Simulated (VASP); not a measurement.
## Si: relaxation of cell and atoms with PBEsol

Si:

```
Si
1.0
     4.86647    0.00000    0.00000
     0.00000    4.86647    0.00000
     0.00000    0.00000    4.86647
Si
8
Direct
  0.50000 0.50000 0.50000
  0.00000 0.00000 0.00000
  0.25000 0.00000 0.50000
  0.50000 0.25000 0.00000
  0.50000 0.75000 0.00000
  0.75000 0.00000 0.50000
  0.00000 0.50000 0.75000
  0.00000 0.50000 0.25000
```

```yaml
Program: VASP 6.6.1
Task: relaxation of cell and atoms
Functional: PBEsol
Potentials_or_basis: VASP PAW PBE potentials, release 64 (Si)
Cutoff: 600 eV
k_mesh: 8 × 8 × 8
Occupations: gaussian, width 0.1 eV
Spin: no spin polarisation
Dipole_correction: no
Further_INCAR_settings: ALGO = Normal; EDIFF = 1e-07; IBRION = 2; EDIFFG = -0.01; NSW = 100; ISIF = 3
```

| Item | Value |
| --- | --- |
| Pressure after relaxing | 0.0 GPa |
| Band gap on the k mesh | zero (band 16 reaches 11.57 eV, above the bottom of band 17 at 8.59 eV) |

Final structure:
```cif
data_structure
_symmetry_space_group_name_H-M 'P 1'
_symmetry_Int_Tables_number 1
_cell_length_a 4.8665
_cell_length_b 4.8665
_cell_length_c 4.8665
_cell_angle_alpha 90.000
_cell_angle_beta 90.000
_cell_angle_gamma 90.000
_cell_volume 115.25
loop_
_atom_site_label
_atom_site_type_symbol
_atom_site_fract_x
_atom_site_fract_y
_atom_site_fract_z
_atom_site_occupancy
Si1 Si 0.50000 0.50000 0.50000 1
Si2 Si 0.00000 0.00000 0.00000 1
Si3 Si 0.25000 0.00000 0.50000 1
Si4 Si 0.50000 0.25000 0.00000 1
Si5 Si 0.50000 0.75000 0.00000 1
Si6 Si 0.75000 0.00000 0.50000 1
Si7 Si 0.00000 0.50000 0.75000 1
Si8 Si 0.00000 0.50000 0.25000 1
```

Levels at points of the mesh, in eV from the Fermi level:
```
           k point  band 12  band 13  band 14  band 15  band 16  band 17  band 18  band 19  band 20  band 21
(0.00, 0.00, 0.00)    -2.82    -2.66    -2.01    -2.01    -2.01    -1.50    -1.50    -1.50     1.15     3.19
(0.50, 0.00, 0.00)    -2.19    -1.12    -1.12    -0.87    -0.87    -0.80    -0.80    -0.07    -0.07     3.62
(0.50, 0.50, 0.00)    -4.53     0.17     0.32     0.41     0.42     0.42     0.42     0.42     0.67     3.92
(0.50, 0.50, 0.50)     1.33     1.33     1.33     1.48     1.48     1.48     1.48     1.69     1.69     1.69
```

Run time: 2.9 min on 1 thread of AMD EPYC 7R13, on a shared host, peak memory 0.23 GiB.

Caveat: the relaxation stopped at its first step, so nothing moved; the PAW data sets were made with another functional, which shifts forces and pressure a little.
